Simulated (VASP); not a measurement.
Consider the following.

```xyz
8
Lattice="3.7074 2.1405 2.4695 -3.7074 2.1405 2.4695 0.0000 -4.2809 2.4695" Properties=species:S:1:pos:R:3 pbc="T T T"
Rb     0.0000     0.0000     0.0000
Cr     0.0000     0.0000     3.7043
F     -0.3413     1.4083     4.7286
F      0.3413    -1.4083     2.6801
F     -1.0490    -0.9997     4.7286
F      1.0490     0.9997     2.6801
F      1.3902    -0.4086     4.7286
F     -1.3902     0.4086     2.6801
```

The numbers are results of PBEsol GGA, VASP's PBE PAW potentials (set 64) (plane waves; VASP), not measurements. Numerical set-up: 400 eV cut-off, 3×3×3 Γ-centred mesh, Fermi-Dirac smearing of 0.050 eV, potentials Rb_sv Cr_pv F.

At this cut-off the stress carries a Pulay error, which pulls relaxed volumes low. The run has a spin-polarised start. It ended with 1 μB per cell and no gap on this mesh. Other spin orders were not tried in this run.

### Question
Give the force on each atom (eV/Å).

### Answer

```
atom      Fx      Fy      Fz
----  ------  ------  ------
Rb1    0.000   0.000   0.000
Cr2    0.000   0.000   0.000
F3     0.022  -0.078   0.047
F4    -0.022   0.078  -0.047
F5     0.056   0.058   0.047
F6    -0.056  -0.058  -0.047
F7    -0.078   0.019   0.047
F8     0.078  -0.019  -0.047
```

### Question
Give the stress tensor in GPa (positive for a compressed cell).

### Answer

```
-9.47   0.00   0.00
 0.00  -9.47   0.00
 0.00   0.00  -8.90
```
The pressure is its mean diagonal, -9.28 GPa.

The structure comes from a computed database's RbCrF6 entry; how it stands against other phases isn't given here. The cell was not relaxed at this level. The k-mesh is coarse (spacing up to 0.43 per Å, 2π included), so the numbers may not be converged in it.
